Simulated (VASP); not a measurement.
```
HfB2
1.0
    1.56950    -2.78583     0.00000
    1.56950     2.78583     0.00000
    0.00000     0.00000     3.42339
Hf B
1 2
Cartesian
  0.00000   0.00000   0.00000
  1.56950   0.92861   1.71169
  1.58995  -0.92861   1.71169
```

The base run (VASP): PBE GGA, plane waves, VASP's PBE PAW potentials (set 64). Run with 520 eV cut-off, 10×10×8 Γ-centred mesh, first-order Methfessel-Paxton smearing of 0.10 eV, potentials Hf_pv B.

The k-point mesh is varied, in its spacing (KSPACING) and in whether it is Γ-centred (KGAMMA), so the rows are not a series in density alone; ΔE counts from the most expensive setting. The base run took about 40 core-seconds. The timings are rough (shared machines, no repeats); factors under 2 mean little.

Pressures at a finite cut-off, here 520 eV, hold a Pulay part, which wasn't tested here.

| setting | cost over the base run | electronic steps | ΔE (meV/atom) | pressure (GPa) |
|---|---|---|---|---|
| KGAMMA = .TRUE., KSPACING = 0.8, KPOINTS file removed | about 1/10 | 13 | -27.1 | -2.05 |
| KGAMMA = .FALSE., KSPACING = 0.5, KPOINTS file removed | about 1/7 | 13 | 11.2 | -1.04 |
| KGAMMA = .FALSE., KSPACING = 0.3, KPOINTS file removed | within a factor of 2 | 13 | -1.3 | -1.22 |
| base run | reference | 13 | 1.5 | -1.17 |
| KGAMMA = .TRUE., KSPACING = 0.2, KPOINTS file removed | within a factor of 2 | 13 | -0.4 | -1.20 |
| KGAMMA = .TRUE., KSPACING = 0.16, KPOINTS file removed | about 3 times | 13 | 0.0 | -1.20 |

Left out are runs that failed, have no time on record or changed the cell.

The compound is HfB2 in the AlB2 type structure. The cell was not relaxed at this level, it is distorted from the ideal structure.
